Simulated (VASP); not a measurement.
# Si (a cell with a defect) in VASP: single point with LDA

Aim: the single point of Si (a cell with a defect) with LDA.

All numbers are computed with VASP 6.6.1; they aren't measurements. Logs are shortened: lines on timing, memory, paths and dates and some standing lists are left out, and cuts for length are marked.

### Step 1. The cell of the first run

The cell holds a defect, 63 atoms: a = 10.860 Å, b = 10.860 Å, c = 10.860 Å, α = 90.00°, β = 90.00°, γ = 90.00°.

### Step 2. Single point, LDA

Input file INCAR:

```
SYSTEM = Si
ALGO = Normal ; EDIFF = 1E-7
ENCUT = 520 ; ISIF = 2
ISMEAR = -1 ; LASPH = .TRUE.
LCHARG = .FALSE. ; LREAL = Auto
LWAVE = .FALSE. ; NBANDS = 163
NELM = 80 ; PREC = Accurate
SIGMA = 0.05
```

Input file KPOINTS:

```
k-points
0
G
  1 1 1
  0 0 0
```

Input file POSCAR:

```
Si
1.0
   10.8600000000      0.0000000000      0.0000000000
    0.0000000000     10.8600000000      0.0000000000
    0.0000000000      0.0000000000     10.8600000000
Si
63
Direct
    0.5012712707     -0.0012973297     -0.0033853591
    0.6231247698      0.1252868324      0.1239425414
    0.7496947514      0.2509377532      0.0008685083
    0.8709921731      0.3823751381      0.1321848987
    0.7501637201      0.0003256906      0.2488270718
    0.8748869245      0.1251079190      0.3749775322
    0.0010935543      0.0013155617     -0.0004122468
    0.1236135359      0.1282223757      0.1260843462
    0.2497877532      0.2502534991     -0.0000015654
    0.3717793738      0.3763802947      0.1261302947
    0.4986827808      0.4988814917     -0.0001892265
    0.6243002762      0.6251280847      0.1246667587
    0.7501948435      0.7499625230     -0.0002897790
    0.8748197974      0.8759746777      0.1246098527
    0.2504466851      0.0008039595      0.2478126151
    0.3763973297      0.1231323204      0.3747640884
    0.4985642726      0.2502231123      0.2489538674
    0.6244282689      0.3750768877      0.3749106814
    0.7478497238      0.5143460405      0.2640252302
    0.8158066298      0.6900152855      0.4381211786
    0.5082845304     -0.0085814917      0.4958726519
    0.6271381215      0.1209316759      0.6224243094
    0.7501629834      0.2499208103      0.4996819521
    0.8747306630      0.3751121547      0.6254650092
    0.7538212707     -0.0101268877      0.7397049724
    0.8743816759      0.1221423573      0.8719274401
   -0.0024573665      0.5022413444      0.0037243094
    0.1149971455      0.6289507366      0.1345106814
    0.2472125230      0.7496225599      0.0023537753
    0.3751825046      0.8757207182      0.1233599448
   -0.0024089319      0.2539107735      0.2519968692
    0.1155884899      0.3840930018      0.3787081031
    0.2457589319      0.5022846225      0.2521034991
    0.3747909761      0.6252232044      0.3749235727
    0.5001259669      0.7498011050      0.2492552486
    0.6407877532      0.8594951197      0.3721627072
    0.0012262431      0.0005589319      0.4996610497
    0.1258293738      0.1255879374      0.6266059853
    0.2475934622      0.2520474217      0.4996067219
    0.3751985267      0.3736170350      0.6254599448
    0.5000967772      0.4995694291      0.4995950276
    0.6398028545      0.6227820442      0.6101071823
    0.8787941989      0.8577490792      0.6073561694
    0.2531048803     -0.0012606814      0.7484988950
    0.3751416206      0.1248721915      0.8745873849
    0.5012743094      0.2468871087      0.7484490792
    0.6234401473      0.3739763352      0.8749065378
    0.7500733886      0.4992566298      0.7499965930
    0.8748800184      0.6252874770      0.8748424494
   -0.0170237569      0.7536121547      0.2670732044
    0.1254342541      0.8763118785      0.3749896869
   -0.0163908840      0.5167358195      0.5028545120
    0.1253220074      0.6252928177      0.6259129834
    0.2500209024      0.7499678637      0.4996585635
    0.3787631676      0.8727534070      0.6225543278
    0.0007756906      0.2501322284      0.7511703499
    0.1235935543      0.3763609576      0.8779736648
    0.2503080110      0.4980654696      0.7505268877
    0.3759447514      0.6248673112      0.8733619705
    0.5075999079      0.7461129834      0.7419501842
    0.6271294659      0.8726453039      0.8707777164
    0.0010967772      0.7499588398      0.7501815838
    0.1260385820      0.8765411602      0.8752217311
```

Potentials or basis: VASP PAW LDA potentials, release 64 (Si).

Launch:

```bash
$ cat potpaw_LDA.64/Si/POTCAR > POTCAR
$ mpirun -np 1 vasp_gam > vasp.out
```

OUTCAR:

```text
SYSTEM = Si
   EDIFF = 1E-7
   ENCUT = 520
   ISIF = 2
   ISMEAR = -1
   LASPH = .TRUE.
   LREAL = Auto
   NELM = 80
   PREC = Accurate

 ion  position               nearest neighbor table
   1  0.501  0.999  0.997-  45 2.35   2 2.36  30 2.36  61 2.37
   2  0.623  0.125  0.124-  17 2.35   3 2.35   1 2.36   5 2.36
   3  0.750  0.251  0.001-  47 2.35   2 2.35  26 2.40   4 2.41
   4  0.871  0.382  0.132-  27 2.35  31 2.35   3 2.41  19 2.43
   5  0.750  0.000  0.249-  14 2.34  36 2.35   6 2.36   2 2.36
   6  0.875  0.125  0.375-  23 2.35  31 2.35  37 2.35   5 2.36
[... 11 lines left out ...]
  18  0.624  0.375  0.375-  41 2.34  19 2.35  23 2.36  17 2.36
  19  0.748  0.514  0.264-  18 2.35  12 2.35   4 2.43  20 2.79
  20  0.816  0.690  0.438-  43 2.68  50 2.69  52 2.71  36 2.74  42 2.77  19 2.79
  21  0.508  0.991  0.496-  55 2.35  22 2.35  16 2.41  36 2.43
  22  0.627  0.121  0.622-  23 2.35  21 2.35  25 2.35  46 2.37
  23  0.750  0.250  0.500-   6 2.35  22 2.35  24 2.35  18 2.36
  24  0.875  0.375  0.625-  48 2.34  52 2.35  23 2.35  56 2.36
  25  0.754  0.990  0.740-  61 2.35  22 2.35  26 2.42  43 2.44
  26  0.874  0.122  0.872-  56 2.35   7 2.35   3 2.40  25 2.42
[... 35 lines left out ...]
  62  0.001  0.750  0.750-  53 2.34  43 2.35  49 2.35  63 2.36
  63  0.126  0.877  0.875-   7 2.35  29 2.35  44 2.36  62 2.36

  LATTYP: Found a simple cubic cell.
 ALAT       =    10.8600000000

  Lattice vectors:

 A1 = (  10.8600000000,   0.0000000000,   0.0000000000)
 A2 = (   0.0000000000,  10.8600000000,   0.0000000000)
 A3 = (   0.0000000000,   0.0000000000,  10.8600000000)

Analysis of symmetry for initial positions (statically):
=====================================================================
 Subroutine PRICEL returns:
 Original cell was already a primitive cell.

 Routine SETGRP: Setting up the symmetry group for a
 simple cubic supercell.

 Subroutine GETGRP returns: Found  1 space group operations
 (whereof  1 operations were pure point group operations)
 out of a pool of 48 trial point group operations.

The static configuration has the point symmetry C_1 .

Analysis of symmetry for dynamics (positions and initial velocities):
=====================================================================
 Subroutine PRICEL returns:
 Original cell was already a primitive cell.

 Routine SETGRP: Setting up the symmetry group for a
 simple cubic supercell.

 Subroutine GETGRP returns: Found  1 space group operations
 (whereof  1 operations were pure point group operations)
 out of a pool of 48 trial point group operations.

The dynamic configuration has the point symmetry C_1 .

 Subroutine INISYM returns: Found  1 space group operations
 (whereof  1 operations are pure point group operations),
 and found     1 'primitive' translations

----------------------------------------------------------------------------------------

                                     Primitive cell

  volume of cell :    1280.8241

  direct lattice vectors                    reciprocal lattice vectors
    10.860000000  0.000000000  0.000000000     0.092081031  0.000000000  0.000000000
     0.000000000 10.860000000  0.000000000     0.000000000  0.092081031  0.000000000
     0.000000000  0.000000000 10.860000000     0.000000000  0.000000000  0.092081031

  length of vectors
    10.860000000 10.860000000 10.860000000     0.092081031  0.092081031  0.092081031

  position of ions in fractional coordinates (direct lattice)
     0.501271271  0.998702670  0.996614641
     0.623124770  0.125286832  0.123942541
     0.749694751  0.250937753  0.000868508
     0.870992173  0.382375138  0.132184899
     0.750163720  0.000325691  0.248827072
     0.874886924  0.125107919  0.374977532
[... 55 lines left out ...]
     0.001096777  0.749958840  0.750181584
     0.126038582  0.876541160  0.875221731

  ion indices of the primitive-cell ions
   primitive index   ion index
                 1           1
                 2           2
                 3           3
                 4           4
                 5           5
                 6           6
[... 55 lines left out ...]
                62          62
                63          63

----------------------------------------------------------------------------------------

 KPOINTS: k-points

Automatic generation of k-mesh.
 Grid dimensions read from file:
 generate k-points for:    1    1    1

 Generating k-lattice:

  Cartesian coordinates                     Fractional coordinates (reciprocal lattice)
     0.092081031  0.000000000  0.000000000     1.000000000  0.000000000  0.000000000
     0.000000000  0.092081031  0.000000000     0.000000000  1.000000000  0.000000000
     0.000000000  0.000000000  0.092081031     0.000000000  0.000000000  1.000000000

  Length of vectors
     0.092081031  0.092081031  0.092081031

  Shift w.r.t. Gamma in fractional coordinates (k-lattice)
     0.000000000  0.000000000  0.000000000

 Subroutine IBZKPT returns following result:
 ===========================================

 Found      1 irreducible k-points:

 Following reciprocal coordinates:
            Coordinates               Weight
  0.000000  0.000000  0.000000      1.000000
   k-points           NKPTS =      1   k-points in BZ     NKDIM =      1   number of bands    NBANDS=    163
   number of dos      NEDOS =    301   number of ions     NIONS =     63
   total plane-waves  NPLWV = 592704
   dimension x,y,z NGX =    84 NGY =   84 NGZ =   84
   dimension x,y,z NGXF=   168 NGYF=  168 NGZF=  168
   ions per type =              63
   NGX,Y,Z   is equivalent  to a cutoff of  12.86, 12.86, 12.86 a.u.
   NGXF,Y,Z  is equivalent  to a cutoff of  25.72, 25.72, 25.72 a.u.
 SYSTEM =  Si
   PREC   = accura    normal or accurate (medium, high low for compatibility)
   ISTART =      0    job   : 0-new  1-cont  2-samecut
   ICHARG =      2    charge: 1-file 2-atom 10-const
   ISPIN  =      1    spin polarized calculation?
   LNONCOLLINEAR =      F non collinear calculations
   LSORBIT =      F    spin-orbit coupling
   LASPH  =      T    aspherical Exc in radial PAW
   ENCUT  =  520.0 eV  38.22 Ry    6.18 a.u.  20.19 20.19 20.19*2*pi/ulx,y,z
   NELM   =     80;   NELMIN=  2; NELMDL= -5     # of ELM steps
   EDIFF  = 0.1E-06   stopping-criterion for ELM
   LREAL  =      T    real-space projection
   EDIFFG = 0.1E-05   stopping-criterion for IOM
   NSW    =      0    number of steps for IOM
   IBRION =     -1    ionic relax: 0-MD 1-quasi-New 2-CG
   NFREE  =      0    steps in history (QN), initial steepest desc. (CG)
   ISIF   =      2    stress and relaxation
   ISYM   =      2    0-nonsym 1-usesym 2-fastsym
   POTIM  = 0.5000    time-step for ionic-motion
   TEBEG  =    0.0;   TEEND  =   0.0 temperature during run
   PSTRESS=    0.0 pullay stress
   NELECT =     252.0000    total number of electrons
   NUPDOWN=      -1.0000    fix difference up-down
   EMIN   =  10.00;   EMAX   =-10.00  energy-range for DOS
   EFERMI =   0.00;   METHOD = LEGACY
   ISMEAR =    -1;   SIGMA  =   0.05  broadening in eV -4-tet -1-fermi 0-gaus
   EFERMI_NEDOS =   21; number of points for ismear=-14 and -15
   IALGO  =     38    algorithm
   IMIX   =      4    mixing-type and parameters
     AMIX     =   0.40;   BMIX     =  1.00
     AMIX_MAG =   1.60;   BMIX_MAG =  1.00
  volume/ion in A,a.u.               =      20.33       137.20
  Fermi-wavevector in a.u.,A,eV,Ry     =   0.952164  1.799329 12.335269  0.906617
  Thomas-Fermi vector in A             =   2.080702
   LORBIT       =      0    0 simple, 1 ext, 2 COOP (PROOUT), +10 PAW based schemes
   GGA     = CA    functional components
   LHFCALC =     F    Hartree Fock is set to
   AEXX    =    0.0000 exact exchange contribution
   IVDW    =     0    specifies the selected vdW correction
   LEPSILON=     F    determine dielectric tensor
   LRPA    =     F    only Hartree local field effects (RPA)
 non-spin polarized calculation
  energy-cutoff  :      520.00
  volume of cell :     1280.82
 maximum number of plane-waves:     17229
 NGX is ok and might be reduce to    84
   NGX = 41   NGY = 41   NGZ = 41

 number of electron     251.9999994 magnetization

 Free energy of the ion-electron system (eV)
  ---------------------------------------------------
  ext. energy  EPLUGINS =         0.00000000
  ---------------------------------------------------
  free energy    TOTEN  =      -365.06166127 eV

  energy without entropy =     -364.88669628  energy(sigma->0) =     -364.97417877

 E-fermi :   6.0520     XC(G=0):  -9.5509

 val. band max:        5.4319432122   @ k =   0.0000   0.0000   0.0000
 cond. band min:       6.0581000884   @ k =   0.0000   0.0000   0.0000
 fundamental gap:      0.6261568762
 Fermi energy:         6.0519938902

 k-point     1 :       0.0000    0.0000    0.0000
  band No.  band energies     occupation
      1      -6.2230      2.00000
      2      -5.1775      2.00000
      3      -5.1767      2.00000
      4      -5.1557      2.00000
      5      -5.1554      2.00000
      6      -5.1025      2.00000
[... 130 lines left out ...]
    137       6.7407      0.00000
    138       6.7773      0.00000
 [bands above 138 left out]

------------------------ aborting loop because EDIFF is reached ----------------------------------------

  FORCE on cell =-STRESS in cart. coord.  units (eV):
  Direction    XX          YY          ZZ          XY          YZ          ZX
  --------------------------------------------------------------------------------------
  -------------------------------------------------------------------------------------
  Total      -19.2552974    -19.2262915    -19.2010802      5.7724447     -5.4284794      5.5879568
  in kB      -24.0863691    -24.0500857    -24.0185491      7.2207263     -6.7904616      6.9899512
  external PRESSURE =     -24.0516680 kB  Pullay stress =       0.0000000 kB

 VOLUME and BASIS-vectors are now :
 -----------------------------------------------------------------------------
  energy-cutoff  :      520.00
  volume of cell :     1280.82
      direct lattice vectors                 reciprocal lattice vectors
    10.860000000  0.000000000  0.000000000     0.092081031  0.000000000  0.000000000
     0.000000000 10.860000000  0.000000000     0.000000000  0.092081031  0.000000000
     0.000000000  0.000000000 10.860000000     0.000000000  0.000000000  0.092081031

 POSITION                                       TOTAL-FORCE (eV/Angst)
 -----------------------------------------------------------------------------------
      5.44381     10.84591     10.82324         0.000271     -0.001759     -0.007796
      6.76714      1.36061      1.34602        -0.002811     -0.001376     -0.002233
      8.14169      2.72518      0.00943        -0.007515     -0.000495     -0.001272
      9.45897      4.15259      1.43553         0.005677      0.002023      0.001413
      8.14678      0.00354      2.70226        -0.004331      0.004886     -0.002352
      9.50127      1.35867      4.07226         0.002486     -0.000982     -0.002662
[... 55 lines left out ...]
      0.01191      8.14455      8.14697         0.003135      0.000417      0.002533
      1.36878      9.51924      9.50491         0.001447      0.004363     -0.002508
 -----------------------------------------------------------------------------------
    total drift:                                0.004703      0.008213     -0.010674

  FREE ENERGIE OF THE ION-ELECTRON SYSTEM (eV)
  ---------------------------------------------------
  free  energy   TOTEN  =      -365.0616612678 eV

  energy  without entropy=     -364.8866962779  energy(sigma->0) =     -364.97417877
```

Run time: 4.4 min. Hardware: 1 thread of Intel Xeon Platinum 8488C (Sapphire Rapids), shared host; peak memory 0.69 GiB.

What came out:

```
Free energy            : -365.0617 eV
Pressure               : -2.4 GPa
Largest force          : 0.019 eV/Å
Band gap on the k mesh : zero (filled and empty bands touch)
```

Forces in eV/Å, atoms in the order of the input:
```
Si   0.000 -0.002 -0.008
Si  -0.003 -0.001 -0.002
Si  -0.008  0.000 -0.001
Si   0.006  0.002  0.001
Si  -0.004  0.005 -0.002
Si   0.002 -0.001 -0.003
Si   0.003 -0.003  0.003
Si   0.002  0.003 -0.001
Si  -0.001  0.002 -0.003
Si  -0.006  0.000  0.001
Si   0.001 -0.004  0.001
Si  -0.002 -0.002 -0.003
Si  -0.002  0.001 -0.005
Si  -0.001  0.006 -0.002
Si  -0.005  0.002  0.000
Si   0.004 -0.001 -0.006
Si   0.002  0.000 -0.005
Si  -0.001 -0.005  0.000
Si  -0.004  0.014  0.013
Si  -0.013 -0.007 -0.003
Si   0.000  0.003  0.005
Si  -0.003  0.004  0.004
Si  -0.002 -0.001 -0.003
Si   0.001 -0.004  0.002
Si  -0.007  0.007  0.006
Si   0.007  0.001  0.001
Si   0.002 -0.002 -0.002
Si   0.005 -0.008 -0.002
Si  -0.004  0.006  0.003
Si   0.002  0.006  0.001
Si   0.002 -0.003 -0.003
Si   0.002  0.000 -0.008
Si   0.001 -0.001 -0.002
Si   0.003 -0.006 -0.002
Si  -0.004 -0.002 -0.007
Si   0.006 -0.005  0.000
Si   0.001  0.002  0.002
Si   0.002 -0.003  0.003
Si  -0.001  0.002  0.005
Si   0.002 -0.001  0.007
Si  -0.004 -0.007 -0.002
Si   0.010  0.000 -0.008
Si   0.005  0.003  0.001
Si   0.005  0.001  0.001
Si  -0.003  0.004  0.007
Si   0.001 -0.009 -0.002
Si  -0.004 -0.001 -0.001
Si  -0.003 -0.006  0.005
Si   0.002 -0.007  0.002
Si   0.002  0.003 -0.001
Si   0.003  0.004 -0.002
Si  -0.003  0.003  0.004
Si   0.003 -0.003  0.004
Si   0.000  0.001 -0.003
Si  -0.005  0.004  0.004
Si   0.004  0.002 -0.002
Si   0.002 -0.002  0.004
Si  -0.005  0.002  0.001
Si   0.003 -0.008  0.000
Si  -0.001  0.006  0.000
Si  -0.003  0.004  0.004
Si   0.003  0.000  0.003
Si   0.001  0.004 -0.003
```

Caveat: the k points lie up to 0.58 Å⁻¹ apart.

The gap in the log of VASP goes by the Fermi energy; the results here count the filled bands.